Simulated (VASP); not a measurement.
# KLu (Fm-3m) in VASP: notebook

One crystal, KLu, is run at these levels: PBE; tasks: single point, relaxation of cell and atoms.

Everything below comes from runs of VASP 6.6.1. Logs are shortened: lines on timing, memory, paths and dates and some standing lists are left out, and cuts for length are marked.

**1. The cell of the first run**

The structure is cubic, space group Fm-3m (No. 225). Conventional cell: a = 7.104 Å, b = 7.104 Å, c = 7.104 Å, α = 90.00°, β = 90.00°, γ = 90.00°. Around K (site symmetry m-3m) lie 6 Lu at 3.55 Å. Around Lu (site symmetry m-3m) lie 6 K at 3.55 Å.

The cell was built by a generator and needn't be a form met in nature.

**2. Single point, PBE (species swapped into the EuTe type (Fm-3m, No. 225))**

INCAR reads:

```
SYSTEM = KLu
ALGO = Fast ; EDIFF = 1E-7
ENCUT = 520 ; GGA = PE
ISIF = 2 ; ISMEAR = 0
LASPH = .TRUE. ; LCHARG = .TRUE.
LELF = .TRUE. ; LREAL = .FALSE.
LVHAR = .TRUE. ; LWAVE = .FALSE.
NBANDS = 24 ; NELM = 100
PREC = Accurate ; SIGMA = 0.1
```

KPOINTS reads:

```
k-points
0
G
  6 6 6
  0 0 0
```

POSCAR reads:

```
KLu
1.0
    0.0000000000      3.5518683009      3.5518683009
    3.5518683009      0.0000000000      3.5518683009
    3.5518683009      3.5518683009      0.0000000000
K Lu
1 1
Direct
    0.5000000000      0.5000000000      0.5000000000
    0.0000000000      0.0000000000      0.0000000000
```

Potentials or basis: VASP PAW PBE potentials, release 64 (K_sv, Lu).

Command:

```console
cat potpaw_PBE.64/K_sv/POTCAR potpaw_PBE.64/Lu/POTCAR > POTCAR
mpirun -np 1 vasp_std > vasp.out
```

OUTCAR:

```text
SYSTEM = KLu
   EDIFF = 1E-7
   ENCUT = 520
   GGA = PE
   ISIF = 2
   ISMEAR = 0
   LASPH = .TRUE.
   LREAL = .FALSE.
   NELM = 100
   PREC = Accurate

 ion  position               nearest neighbor table
   1  0.500  0.500  0.500-   2 3.55   2 3.55   2 3.55   2 3.55   2 3.55   2 3.55
   2  0.000  0.000  0.000-   1 3.55   1 3.55   1 3.55   1 3.55   1 3.55   1 3.55

  LATTYP: Found a face centered cubic cell.
 ALAT       =     7.1037366018

  Lattice vectors:

 A1 = (   0.0000000000,   3.5518683009,   3.5518683009)
 A2 = (   3.5518683009,   0.0000000000,   3.5518683009)
 A3 = (   3.5518683009,   3.5518683009,   0.0000000000)

Analysis of symmetry for initial positions (statically):
=====================================================================
 Subroutine PRICEL returns:
 Original cell was already a primitive cell.

 Routine SETGRP: Setting up the symmetry group for a
 face centered cubic supercell.

 Subroutine GETGRP returns: Found 48 space group operations
 (whereof 48 operations were pure point group operations)
 out of a pool of 48 trial point group operations.

The static configuration has the point symmetry O_h .

Analysis of symmetry for dynamics (positions and initial velocities):
=====================================================================
 Subroutine PRICEL returns:
 Original cell was already a primitive cell.

 Routine SETGRP: Setting up the symmetry group for a
 face centered cubic supercell.

 Subroutine GETGRP returns: Found 48 space group operations
 (whereof 48 operations were pure point group operations)
 out of a pool of 48 trial point group operations.

The dynamic configuration has the point symmetry O_h .

 Subroutine INISYM returns: Found 48 space group operations
 (whereof 48 operations are pure point group operations),
 and found     1 'primitive' translations

----------------------------------------------------------------------------------------

                                     Primitive cell

  volume of cell :      89.6191

  direct lattice vectors                    reciprocal lattice vectors
     0.000000000  3.551868301  3.551868301    -0.140770985  0.140770985  0.140770985
     3.551868301  0.000000000  3.551868301     0.140770985 -0.140770985  0.140770985
     3.551868301  3.551868301  0.000000000     0.140770985  0.140770985 -0.140770985

  length of vectors
     5.023100323  5.023100323  5.023100323     0.243822499  0.243822499  0.243822499

  position of ions in fractional coordinates (direct lattice)
     0.500000000  0.500000000  0.500000000
     0.000000000  0.000000000  0.000000000

  ion indices of the primitive-cell ions
   primitive index   ion index
                 1           1
                 2           2

----------------------------------------------------------------------------------------

 KPOINTS: k-points

Automatic generation of k-mesh.
 Grid dimensions read from file:
 generate k-points for:    6    6    6

 Generating k-lattice:

  Cartesian coordinates                     Fractional coordinates (reciprocal lattice)
    -0.023461831  0.023461831  0.023461831     0.166666667  0.000000000  0.000000000
     0.023461831 -0.023461831  0.023461831     0.000000000  0.166666667  0.000000000
     0.023461831  0.023461831 -0.023461831     0.000000000  0.000000000  0.166666667

  Length of vectors
     0.040637083  0.040637083  0.040637083

  Shift w.r.t. Gamma in fractional coordinates (k-lattice)
     0.000000000  0.000000000  0.000000000

 Subroutine IBZKPT returns following result:
 ===========================================

 Found     16 irreducible k-points:

 Following reciprocal coordinates:
            Coordinates               Weight
  0.000000  0.000000  0.000000      1.000000
  0.166667  0.000000  0.000000      8.000000
  0.333333  0.000000  0.000000      8.000000
  0.500000  0.000000  0.000000      4.000000
  0.166667  0.166667  0.000000      6.000000
  0.333333  0.166667  0.000000     24.000000
[... 8 lines left out ...]
 -0.333333  0.333333  0.166667     24.000000
 -0.333333  0.500000  0.166667     12.000000
   k-points           NKPTS =     16   k-points in BZ     NKDIM =     16   number of bands    NBANDS=     24
   number of dos      NEDOS =    301   number of ions     NIONS =      2
   total plane-waves  NPLWV =  64000
   dimension x,y,z NGX =    40 NGY =   40 NGZ =   40
   dimension x,y,z NGXF=    80 NGYF=   80 NGZF=   80
   ions per type =               1   1
   NGX,Y,Z   is equivalent  to a cutoff of  13.24, 13.24, 13.24 a.u.
   NGXF,Y,Z  is equivalent  to a cutoff of  26.48, 26.48, 26.48 a.u.
 SYSTEM =  KLu
   PREC   = accura    normal or accurate (medium, high low for compatibility)
   ISTART =      0    job   : 0-new  1-cont  2-samecut
   ICHARG =      2    charge: 1-file 2-atom 10-const
   ISPIN  =      1    spin polarized calculation?
   LNONCOLLINEAR =      F non collinear calculations
   LSORBIT =      F    spin-orbit coupling
   LASPH  =      T    aspherical Exc in radial PAW
   ENCUT  =  520.0 eV  38.22 Ry    6.18 a.u.   9.34  9.34  9.34*2*pi/ulx,y,z
   NELM   =    100;   NELMIN=  2; NELMDL= -5     # of ELM steps
   EDIFF  = 0.1E-06   stopping-criterion for ELM
   LREAL  =      F    real-space projection
   EDIFFG = 0.1E-05   stopping-criterion for IOM
   NSW    =      0    number of steps for IOM
   IBRION =     -1    ionic relax: 0-MD 1-quasi-New 2-CG
   NFREE  =      0    steps in history (QN), initial steepest desc. (CG)
   ISIF   =      2    stress and relaxation
   ISYM   =      2    0-nonsym 1-usesym 2-fastsym
   POTIM  = 0.5000    time-step for ionic-motion
   TEBEG  =    0.0;   TEEND  =   0.0 temperature during run
   PSTRESS=    0.0 pullay stress
   NELECT =      34.0000    total number of electrons
   NUPDOWN=      -1.0000    fix difference up-down
   EMIN   =  10.00;   EMAX   =-10.00  energy-range for DOS
   EFERMI =   0.00;   METHOD = LEGACY
   ISMEAR =     0;   SIGMA  =   0.10  broadening in eV -4-tet -1-fermi 0-gaus
   EFERMI_NEDOS =   21; number of points for ismear=-14 and -15
   IALGO  =     68    algorithm
   IMIX   =      4    mixing-type and parameters
     AMIX     =   0.40;   BMIX     =  1.00
     AMIX_MAG =   1.60;   BMIX_MAG =  1.00
  volume/ion in A,a.u.               =      44.81       302.39
  Fermi-wavevector in a.u.,A,eV,Ry     =   1.185134  2.239579 19.109976  1.404544
  Thomas-Fermi vector in A             =   2.321334
   LORBIT       =      0    0 simple, 1 ext, 2 COOP (PROOUT), +10 PAW based schemes
   GGA     = PE    functional components
   LHFCALC =     F    Hartree Fock is set to
   AEXX    =    0.0000 exact exchange contribution
   IVDW    =     0    specifies the selected vdW correction
   LEPSILON=     F    determine dielectric tensor
   LRPA    =     F    only Hartree local field effects (RPA)
 non-spin polarized calculation
 RMM-DIIS sequential band-by-band and
 Gauss-broadening in eV      SIGMA  =   0.10
  energy-cutoff  :      520.00
  volume of cell :       89.62
 maximum number of plane-waves:      2450
 NGX is ok and might be reduce to    40
   NGX = 19   NGY = 19   NGZ = 19

 number of electron      33.9999997 magnetization

 Free energy of the ion-electron system (eV)
  ---------------------------------------------------
  ext. energy  EPLUGINS =         0.00000000
  ---------------------------------------------------
  free energy    TOTEN  =        -3.03788275 eV

  energy without entropy =       -3.03190523  energy(sigma->0) =       -3.03489399

 E-fermi :   0.8091     XC(G=0):  -7.9389

 val. band max:        0.6792659534   @ k =   0.3333   0.1667   0.0000
 cond. band min:       0.8237919684   @ k =   0.5000   0.5000   0.0000
 fundamental gap:      0.1445260151
 Fermi energy:         0.8090709862

 k-point     1 :       0.0000    0.0000    0.0000
  band No.  band energies     occupation
      1     -57.5135      2.00000
      2     -30.2701      2.00000
      3     -28.0954      2.00000
      4     -28.0954      2.00000
      5     -28.0954      2.00000
      6     -13.8021      2.00000
[... 16 lines left out ...]
     23       6.7056      0.00000
     24       6.7060      0.00000

 k-point     2 :       0.1667    0.0000    0.0000
  band No.  band energies     occupation
      1     -57.5135      2.00000
      2     -30.2702      2.00000
      3     -28.0958      2.00000
      4     -28.0955      2.00000
      5     -28.0955      2.00000
      6     -13.8165      2.00000
[... 16 lines left out ...]
     23       5.7830      0.00000
     24       5.7844      0.00000

 k-point     3 :       0.3333    0.0000    0.0000
  band No.  band energies     occupation
      1     -57.5135      2.00000
      2     -30.2703      2.00000
      3     -28.0966      2.00000
      4     -28.0959      2.00000
      5     -28.0959      2.00000
      6     -13.8449      2.00000
[... 16 lines left out ...]
     23       4.5135      0.00000
     24       4.5135      0.00000

 k-point     4 :       0.5000    0.0000    0.0000
  band No.  band energies     occupation
      1     -57.5135      2.00000
      2     -30.2704      2.00000
      3     -28.0969      2.00000
      4     -28.0961      2.00000
      5     -28.0961      2.00000
      6     -13.8588      2.00000
[... 16 lines left out ...]
     23       3.7286      0.00000
     24       3.7286      0.00000

 k-point     5 :       0.1667    0.1667    0.0000
  band No.  band energies     occupation
      1     -57.5135      2.00000
      2     -30.2700      2.00000
      3     -28.0959      2.00000
      4     -28.0959      2.00000
      5     -28.0956      2.00000
      6     -13.8196      2.00000
[... 235 lines left out ...]
 k-point    14 :       0.5000    0.3333    0.1667
  band No.  band energies     occupation
      1     -57.5135      2.00000
      2     -30.2692      2.00000
      3     -28.0978      2.00000
      4     -28.0977      2.00000
      5     -28.0963      2.00000
      6     -13.8426      2.00000
[... 16 lines left out ...]
     23       4.0841      0.00000
     24       4.1397      0.00000

 k-point    15 :      -0.3333    0.3333    0.1667
  band No.  band energies     occupation
      1     -57.5134      2.00000
      2     -30.2689      2.00000
      3     -28.0984      2.00000
      4     -28.0982      2.00000
      5     -28.0962      2.00000
      6     -13.8417      2.00000
[... 16 lines left out ...]
     23       3.5986      0.00000
     24       3.6764      0.00000

 k-point    16 :      -0.3333    0.5000    0.1667
  band No.  band energies     occupation
      1     -57.5134      2.00000
      2     -30.2682      2.00000
      3     -28.0997      2.00000
      4     -28.0982      2.00000
      5     -28.0965      2.00000
      6     -13.8368      2.00000
[... 16 lines left out ...]
     23       3.4397      0.00000
     24       3.5268      0.00000

------------------------ aborting loop because EDIFF is reached ----------------------------------------

  FORCE on cell =-STRESS in cart. coord.  units (eV):
  Direction    XX          YY          ZZ          XY          YZ          ZX
  --------------------------------------------------------------------------------------
  -------------------------------------------------------------------------------------
  Total        0.1184303      0.1184303      0.1184303      0.0000000     -0.0000000     -0.0000000
  in kB        2.1172528      2.1172528      2.1172528      0.0000000     -0.0000000     -0.0000000
  external PRESSURE =       2.1172528 kB  Pullay stress =       0.0000000 kB

 VOLUME and BASIS-vectors are now :
 -----------------------------------------------------------------------------
  energy-cutoff  :      520.00
  volume of cell :       89.62
      direct lattice vectors                 reciprocal lattice vectors
     0.000000000  3.551868301  3.551868301    -0.140770985  0.140770985  0.140770985
     3.551868301  0.000000000  3.551868301     0.140770985 -0.140770985  0.140770985
     3.551868301  3.551868301  0.000000000     0.140770985  0.140770985 -0.140770985

 POSITION                                       TOTAL-FORCE (eV/Angst)
 -----------------------------------------------------------------------------------
      3.55187      3.55187      3.55187         0.000000      0.000000      0.000000
      0.00000      0.00000      0.00000        -0.000000     -0.000000     -0.000000
 -----------------------------------------------------------------------------------
    total drift:                                0.000000     -0.000000     -0.000000

  FREE ENERGIE OF THE ION-ELECTRON SYSTEM (eV)
  ---------------------------------------------------
  free  energy   TOTEN  =        -3.0378827503 eV

  energy  without entropy=       -3.0319052341  energy(sigma->0) =       -3.03489399
```

Run time: 2.6 min. Hardware: 1 thread of Intel Xeon 6975P-C (Granite Rapids), shared host; peak memory 0.27 GiB.

What came out:

```yaml
Free_energy: -3.0379 eV
Pressure: 0.2 GPa
Band_gap_on_the_k_mesh: none (metal or under the smearing width)
```

The run has no spin-orbit coupling, so splittings on Lu are missing.

**3. Relaxation of cell and atoms, PBE (species swapped into the EuTe type (Fm-3m, No. 225))**

INCAR reads:

```
SYSTEM = KLu
PREC = Accurate ; ENCUT = 600
EDIFF = 1E-6 ; ISMEAR = 0
SIGMA = 0.1 ; LREAL = .FALSE.
LASPH = .TRUE. ; NELM = 100
ALGO = Normal ; ISIF = 3
LWAVE = .FALSE. ; LCHARG = .FALSE.
GGA = PE ; IBRION = 2
NSW = 90 ; EDIFFG = -0.04
```

KPOINTS reads:

```
regular mesh
0
G
  6 6 6
  0 0 0
```

POSCAR reads:

```
KLu
1.0
    0.0000000000      3.1941159600      3.1941159600
    3.1941159600      0.0000000000      3.1941159600
    3.1941159600      3.1941159600      0.0000000000
K Lu
1 1
Direct
    0.5000000000      0.5000000000      0.5000000000
    0.0000000000      0.0000000000      0.0000000000
```

Potentials or basis: VASP PAW PBE potentials, release 64 (K_sv, Lu).

Command:

```console
cat potpaw_PBE.64/K_sv/POTCAR potpaw_PBE.64/Lu/POTCAR > POTCAR
mpirun -np 1 vasp_std > vasp.out
```

Wall time 72 s (1 thread of Intel Xeon 6975P-C (Granite Rapids), shared host); peak memory 0.22 GiB.

It converged, with:

- Free energy: -3.0347 eV
- Relaxed volume: 45.25 Å³/atom
- Relaxed cell: a = 5.039 Å, b = 5.039 Å, c = 5.039 Å, α = 60.00°, β = 60.00°, γ = 60.00°
- Space group after relaxing (to 0.05 Å): Fm-3m (No. 225)
- Energy gained by relaxing: 163.4 meV/atom
- Ionic steps: 6
- Pressure after relaxing: 0.0 GPa
- Band gap on the k mesh: none (metal or under the smearing width)

The path:
| step | energy change (eV) | largest force (eV/Å) | pressure (GPa) | volume (Å³) |
| --- | --- | --- | --- | --- |
| 1 | 0.0000 | 0.0000 | 5.14 | 65.18 |
| 2 | -0.2311 | 0.0000 | 2.33 | 75.55 |
| 3 | -0.3250 | 0.0000 | 0.16 | 88.24 |
| 4 | -0.3264 | 0.0000 | 0.14 | 89.45 |
| 5 | -0.3264 | 0.0000 | -0.19 | 91.89 |
| 6 | -0.3269 | 0.0000 | 0.01 | 90.49 |

Final structure:
```cif
data_structure
_symmetry_space_group_name_H-M 'P 1'
_symmetry_Int_Tables_number 1
_cell_length_a 5.0393
_cell_length_b 5.0393
_cell_length_c 5.0393
_cell_angle_alpha 60.000
_cell_angle_beta 60.000
_cell_angle_gamma 60.000
_cell_volume 90.49
loop_
_atom_site_label
_atom_site_type_symbol
_atom_site_fract_x
_atom_site_fract_y
_atom_site_fract_z
_atom_site_occupancy
K1 K 0.50000 0.50000 0.50000 1
Lu1 Lu 0.00000 0.00000 0.00000 1
```

Levels at points of the mesh, in eV from the Fermi level:
```csv
k point,band 13,band 14,band 15,band 16,band 17,band 18,band 19,band 20,band 21
"(0.00, 0.00, 0.00)",-6.91,-6.91,-6.90,-3.98,0.42,0.42,0.42,0.71,0.71
"(0.50, 0.00, 0.00)",-6.91,-6.91,-6.90,-2.01,-0.77,0.87,0.87,1.34,1.80
"(0.50, 0.50, 0.00)",-6.91,-6.91,-6.90,-1.64,-0.55,0.00,0.62,1.21,1.94
```

Caveat: the volume moved by over 15 % at a fixed basis, so the end points are rough.

**4. Single point, PBE (species swapped into the EuTe type (Fm-3m, No. 225))**

INCAR reads:

```
  PREC = Accurate
  ENCUT = 520
  EDIFF = 1E-6
  ISMEAR = 0
  SIGMA = 0.1
  LREAL = F
  LASPH = T
  NELM = 100
  ALGO = Fast
  ISIF = 2
  LWAVE = F
  LCHARG = F
  GGA = PE
  NBANDS = 24
```

KPOINTS reads:

```
Automatic mesh
0
Gamma
  6 6 6
```

POSCAR is that of step 3.

Command:

```console
cat potpaw_PBE.64/K_sv/POTCAR potpaw_PBE.64/Lu/POTCAR > POTCAR
mpirun -np 1 vasp_std > vasp.out
```

Wall time 57 s (1 thread of Intel Xeon 6975P-C (Granite Rapids), shared host); peak memory 0.24 GiB.

The run converged. Its results:

* Free energy: -2.7078 eV
* Pressure: 4.9 GPa
* Band gap on the k mesh: none (metal or under the smearing width)

Levels at points of the mesh, in eV from the Fermi level:
```csv
k point,band 13,band 14,band 15,band 16,band 17,band 18,band 19,band 20,band 21,band 22
"(0.00, 0.00, 0.00)",-6.39,-6.39,-6.38,-4.39,0.24,0.24,0.24,0.69,0.69,6.15
"(0.50, 0.00, 0.00)",-6.40,-6.39,-6.37,-1.73,-0.70,1.28,1.28,2.25,2.60,2.60
"(0.50, 0.50, 0.00)",-6.39,-6.39,-6.37,-1.33,-1.17,0.46,1.14,1.45,2.74,2.74
```

Spin-orbit coupling is left out, which matters for the levels of Lu.
